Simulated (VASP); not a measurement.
# TaTiSe4 (I4/mmm) in VASP: further runs

Runs on TaTiSe4. Level: PBE. Tasks: single point.

All numbers are computed with VASP 6.6.1; they aren't measurements. Logs are shortened: lines on timing, memory, paths and dates and some standing lists are left out, and cuts for length are marked.

### Step 1. The cell of the first run

The structure is tetragonal, space group I4/mmm (No. 139). Conventional cell: a = 7.503 Å, b = 7.503 Å, c = 6.301 Å, α = 90.00°, β = 90.00°, γ = 90.00°. Ti (site symmetry 4/mmm) has 2 Ta at 3.15 Å and 4 Se at 3.22 Å as nearest neighbours. Ta (site symmetry 4/mmm) is surrounded by 4 Se at 2.09 Å. Around Se (site symmetry m2m) lie 1 Ta at 2.09 Å.

The cell was built by a generator and needn't be a form met in nature.

### Step 2. Single point, PBE, collinear spin, typed start (random cell by space group and Wyckoff sites (I4/mmm, No. 139))

INCAR

```
SYSTEM = TaTiSe4
ALGO = Normal
EDIFF = 1E-6
ENCUT = 520
GGA = PE
ISIF = 2
ISMEAR = 0
ISPIN = 2
LASPH = .True.
LCHARG = .True.
LELF = .True.
LMAXMIX = 4
LORBIT = 11
LREAL = .False.
LVHAR = .True.
LWAVE = .False.
MAGMOM = 1 0 0 0 0 0
NBANDS = 36
NELM = 150
PREC = Accurate
SIGMA = 0.1
```

KPOINTS

```
k-points
0
Gamma
  4 4 4
  0 0 0
```

POSCAR

```
TaTiSe4
1.0
   -3.7515033200      3.7515033200      3.1502666500
    3.7515033200     -3.7515033200      3.1502666500
    3.7515033200      3.7515033200     -3.1502666500
Ti Ta Se
1 1 4
Direct
    0.5000000000      0.5000000000      0.0000000000
    0.0000000000      0.0000000000      0.0000000000
    0.1965483200      0.1965483200      0.3930966400
    0.8034516800      0.8034516800      0.6069033600
    0.1965483200      0.8034516800      0.0000000000
    0.8034516800      0.1965483200      0.0000000000
```

Potentials or basis: VASP PAW PBE potentials, release 64 (Ti_sv, Ta_pv, Se).

Started as:

```console
> cat potpaw_PBE.64/Ti_sv/POTCAR potpaw_PBE.64/Ta_pv/POTCAR potpaw_PBE.64/Se/POTCAR > POTCAR
> mpirun -np 1 vasp_std > vasp.out
```

OUTCAR:

```text
SYSTEM = TaTiSe4
   EDIFF = 1E-6
   ENCUT = 520
   GGA = PE
   ISIF = 2
   ISMEAR = 0
   ISPIN = 2
   LASPH = .True.
   LORBIT = 11
   LREAL = .False.
   NELM = 150
   PREC = Accurate

 ion  position               nearest neighbor table
   1  0.500  0.500  0.000-   2 3.15   2 3.15
   2  0.000  0.000  0.000-   5 2.09   6 2.09   3 2.09   4 2.09   1 3.15   1 3.15
   3  0.197  0.197  0.393-   2 2.09
   4  0.803  0.803  0.607-   2 2.09
   5  0.197  0.803  0.000-   2 2.09
   6  0.803  0.197  0.000-   2 2.09

  LATTYP: Found a body centered tetragonal cell.
 ALAT       =     7.5030066400
 C/A-ratio  =     0.8397344694

  Lattice vectors:

 A1 = (  -3.7515033200,   3.7515033200,   3.1502666500)
 A2 = (   3.7515033200,  -3.7515033200,   3.1502666500)
 A3 = (   3.7515033200,   3.7515033200,  -3.1502666500)

Analysis of symmetry for initial positions (statically):
=====================================================================
 Subroutine PRICEL returns:
 Original cell was already a primitive cell.

 Routine SETGRP: Setting up the symmetry group for a
 body centered tetragonal supercell.

 Subroutine GETGRP returns: Found 16 space group operations
 (whereof 16 operations were pure point group operations)
 out of a pool of 16 trial point group operations.

The static configuration has the point symmetry D_4h.

Analysis of symmetry for dynamics (positions and initial velocities):
=====================================================================
 Subroutine PRICEL returns:
 Original cell was already a primitive cell.

 Routine SETGRP: Setting up the symmetry group for a
 body centered tetragonal supercell.

 Subroutine GETGRP returns: Found 16 space group operations
 (whereof 16 operations were pure point group operations)
 out of a pool of 16 trial point group operations.

The dynamic configuration has the point symmetry D_4h.

Analysis of structural, dynamic, and magnetic symmetry:
=====================================================================
 Subroutine PRICEL returns:
 Original cell was already a primitive cell.

 Routine SETGRP: Setting up the symmetry group for a
 body centered tetragonal supercell.

 Subroutine GETGRP returns: Found 16 space group operations
 (whereof 16 operations were pure point group operations)
 out of a pool of 16 trial point group operations.

The overall configuration has the point symmetry D_4h.

 Subroutine INISYM returns: Found 16 space group operations
 (whereof 16 operations are pure point group operations),
 and found     1 'primitive' translations

----------------------------------------------------------------------------------------

                                     Primitive cell

  volume of cell :     177.3446

  direct lattice vectors                    reciprocal lattice vectors
    -3.751503320  3.751503320  3.150266650     0.000000000  0.133279903  0.158716723
     3.751503320 -3.751503320  3.150266650     0.133279903  0.000000000  0.158716723
     3.751503320  3.751503320 -3.150266650     0.133279903  0.133279903  0.000000000

  length of vectors
     6.170229679  6.170229679  6.170229679     0.207254749  0.207254749  0.188486247

  position of ions in fractional coordinates (direct lattice)
     0.500000000  0.500000000  0.000000000
     0.000000000  0.000000000  0.000000000
     0.196548320  0.196548320  0.393096640
     0.803451680  0.803451680  0.606903360
     0.196548320  0.803451680  0.000000000
     0.803451680  0.196548320  0.000000000

  ion indices of the primitive-cell ions
   primitive index   ion index
                 1           1
                 2           2
                 3           3
                 4           4
                 5           5
                 6           6

----------------------------------------------------------------------------------------

 KPOINTS: k-points

Automatic generation of k-mesh.
 Grid dimensions read from file:
 generate k-points for:    4    4    4

 Generating k-lattice:

  Cartesian coordinates                     Fractional coordinates (reciprocal lattice)
     0.000000000  0.033319976  0.039679181     0.250000000  0.000000000  0.000000000
     0.033319976  0.000000000  0.039679181     0.000000000  0.250000000  0.000000000
[... 30 lines left out ...]
   total plane-waves  NPLWV = 110592
   dimension x,y,z NGX =    48 NGY =   48 NGZ =   48
   dimension x,y,z NGXF=    96 NGYF=   96 NGZF=   96
   ions per type =               1   1   4
   NGX,Y,Z   is equivalent  to a cutoff of  12.93, 12.93, 12.93 a.u.
   NGXF,Y,Z  is equivalent  to a cutoff of  25.87, 25.87, 25.87 a.u.
 SYSTEM =  TaTiSe4
   PREC   = accura    normal or accurate (medium, high low for compatibility)
   ISTART =      0    job   : 0-new  1-cont  2-samecut
   ICHARG =      2    charge: 1-file 2-atom 10-const
   ISPIN  =      2    spin polarized calculation?
   LNONCOLLINEAR =      F non collinear calculations
   LSORBIT =      F    spin-orbit coupling
   LASPH  =      T    aspherical Exc in radial PAW
   ENCUT  =  520.0 eV  38.22 Ry    6.18 a.u.  11.47 11.47 11.47*2*pi/ulx,y,z
   NELM   =    150;   NELMIN=  2; NELMDL= -5     # of ELM steps
   EDIFF  = 0.1E-05   stopping-criterion for ELM
   LREAL  =      F    real-space projection
   EDIFFG = 0.1E-04   stopping-criterion for IOM
   NSW    =      0    number of steps for IOM
   IBRION =     -1    ionic relax: 0-MD 1-quasi-New 2-CG
   NFREE  =      0    steps in history (QN), initial steepest desc. (CG)
   ISIF   =      2    stress and relaxation
   ISYM   =      2    0-nonsym 1-usesym 2-fastsym
   POTIM  = 0.5000    time-step for ionic-motion
   TEBEG  =    0.0;   TEEND  =   0.0 temperature during run
   PSTRESS=    0.0 pullay stress
   NELECT =      47.0000    total number of electrons
   NUPDOWN=      -1.0000    fix difference up-down
   EMIN   =  10.00;   EMAX   =-10.00  energy-range for DOS
   EFERMI =   0.00;   METHOD = LEGACY
   ISMEAR =     0;   SIGMA  =   0.10  broadening in eV -4-tet -1-fermi 0-gaus
   EFERMI_NEDOS =   21; number of points for ismear=-14 and -15
   IALGO  =     38    algorithm
   IMIX   =      4    mixing-type and parameters
     AMIX     =   0.40;   BMIX     =  1.00
     AMIX_MAG =   1.60;   BMIX_MAG =  1.00
  volume/ion in A,a.u.               =      29.56       199.46
  Fermi-wavevector in a.u.,A,eV,Ry     =   1.051562  1.987164 15.045080  1.105782
  Thomas-Fermi vector in A             =   2.186610
   LORBIT       =     11    0 simple, 1 ext, 2 COOP (PROOUT), +10 PAW based schemes
   GGA     = PE    functional components
   LHFCALC =     F    Hartree Fock is set to
   AEXX    =    0.0000 exact exchange contribution
   IVDW    =     0    specifies the selected vdW correction
   LEPSILON=     F    determine dielectric tensor
   LRPA    =     F    only Hartree local field effects (RPA)
 spin polarized calculation
 Gauss-broadening in eV      SIGMA  =   0.10
  energy-cutoff  :      520.00
  volume of cell :      177.34
 maximum number of plane-waves:      4799
 NGX is ok and might be reduce to    48
   NGX = 23   NGY = 23   NGZ = 23

 number of electron      46.9999997 magnetization       0.0024744

 number of electron      46.9999997 magnetization      -0.0004776

 Free energy of the ion-electron system (eV)
  ---------------------------------------------------
  ext. energy  EPLUGINS =         0.00000000
  ---------------------------------------------------
  free energy    TOTEN  =       -25.21752748 eV

  energy without entropy =      -25.18923146  energy(sigma->0) =      -25.20337947

 E-fermi :   2.2502     XC(G=0):  -8.4656

 val. band max:        2.2493923100   @ k =   0.5000   0.5000   0.5000
 cond. band min:       2.2540813619   @ k =   0.5000   0.5000   0.5000
 fundamental gap:      0.0046890518
 Fermi energy:         2.2501702772

 spin component 1

 k-point     1 :       0.0000    0.0000    0.0000
  band No.  band energies     occupation
      1     -56.0798      1.00000
      2     -32.3390      1.00000
      3     -32.3390      1.00000
      4     -32.3343      1.00000
      5     -32.2760      1.00000
      6     -32.2760      1.00000
[... 483 lines left out ...]
     34       7.0758      0.00000
     35       7.2760      0.00000
 Fermi energy:         2.2501702772

 spin component 2

 k-point     1 :       0.0000    0.0000    0.0000
  band No.  band energies     occupation
      1     -56.0814      1.00000
      2     -32.3389      1.00000
      3     -32.3389      1.00000
      4     -32.3383      1.00000
      5     -32.2763      1.00000
      6     -32.2763      1.00000
[... 483 lines left out ...]
     34       7.0760      0.00000
     35       7.2750      0.00000
 [bands above 35 left out]

------------------------ aborting loop because EDIFF is reached ----------------------------------------

  FORCE on cell =-STRESS in cart. coord.  units (eV):
  Direction    XX          YY          ZZ          XY          YZ          ZX
  --------------------------------------------------------------------------------------
  -------------------------------------------------------------------------------------
  Total       39.5083963     39.5083963     -2.4228173      0.0000000      0.0000000      0.0000000
  in kB      356.9291411    356.9291411    -21.8883629      0.0000000      0.0000000      0.0000000
  external PRESSURE =     230.6566398 kB  Pullay stress =       0.0000000 kB

 VOLUME and BASIS-vectors are now :
 -----------------------------------------------------------------------------
  energy-cutoff  :      520.00
  volume of cell :      177.34
      direct lattice vectors                 reciprocal lattice vectors
    -3.751503320  3.751503320  3.150266650     0.000000000  0.133279903  0.158716723
     3.751503320 -3.751503320  3.150266650     0.133279903  0.000000000  0.158716723
     3.751503320  3.751503320 -3.150266650     0.133279903  0.133279903  0.000000000

 POSITION                                       TOTAL-FORCE (eV/Angst)
 -----------------------------------------------------------------------------------
      0.00000      0.00000      3.15027        -0.000000      0.000000     -0.000000
      0.00000      0.00000      0.00000        -0.000000      0.000000     -0.000000
      1.47470      1.47470     -0.00000         8.424534      8.424534     -0.000000
      2.27680      2.27680      3.15027        -8.424534     -8.424534      0.000000
      2.27680     -2.27680      3.15027        -8.424534      8.424534      0.000000
     -2.27680      2.27680      3.15027         8.424534     -8.424534     -0.000000
 -----------------------------------------------------------------------------------
    total drift:                                0.000000      0.000000      0.000000

  FREE ENERGIE OF THE ION-ELECTRON SYSTEM (eV)
  ---------------------------------------------------
  free  energy   TOTEN  =       -25.2175274752 eV

  energy  without entropy=      -25.1892314606  energy(sigma->0) =      -25.20337947

 total charge

# of ion       s       p       d       tot
------------------------------------------
    1        2.122   6.003   1.742   9.867
    2        0.458   6.405   3.119   9.983
    3        1.508   2.386   0.067   3.962
    4        1.508   2.386   0.067   3.962
    5        1.508   2.386   0.067   3.962
    6        1.508   2.386   0.067   3.962
--------------------------------------------------
tot          8.614  21.954   5.131  35.699

 magnetization (x)

# of ion       s       p       d       tot
------------------------------------------
    1       -0.000  -0.000  -0.001  -0.001
    2        0.000   0.000   0.000   0.000
    3        0.000   0.000   0.000   0.000
    4        0.000   0.000   0.000   0.000
    5        0.000   0.000   0.000   0.000
    6        0.000   0.000   0.000   0.000
--------------------------------------------------
tot          0.000   0.000  -0.000   0.000
```

Wall time 9 min (1 thread of Intel Xeon Platinum 8375C at 2.90GHz (Ice Lake), shared host); peak memory 0.48 GiB.

What came out:

* Free energy: -25.2175 eV
* Pressure: 23.1 GPa
* Largest force: 11.914 eV/Å
* Band gap on the k mesh: none (metal or under the smearing width)
* Net moment: 0.00 μB per cell
* Valence electrons inside the program's atomic spheres: Ti 9.87; Ta 9.98; Se 3.96

Forces in eV/Å, atoms in the order of the input:
```
Ti   0.000  0.000  0.000
Ta   0.000  0.000  0.000
Se   8.425  8.425  0.000
Se  -8.425 -8.425  0.000
Se  -8.425  8.425  0.000
Se   8.425 -8.425  0.000
```

Caveat: so large a pressure means that the cell lies far from this level's equilibrium, or that cutoff or potentials fall short; forces of over 1 eV/Å show positions far from the minimum, so gaps and moduli don't describe the material at rest.

(Part 1 of 2 ends here.)
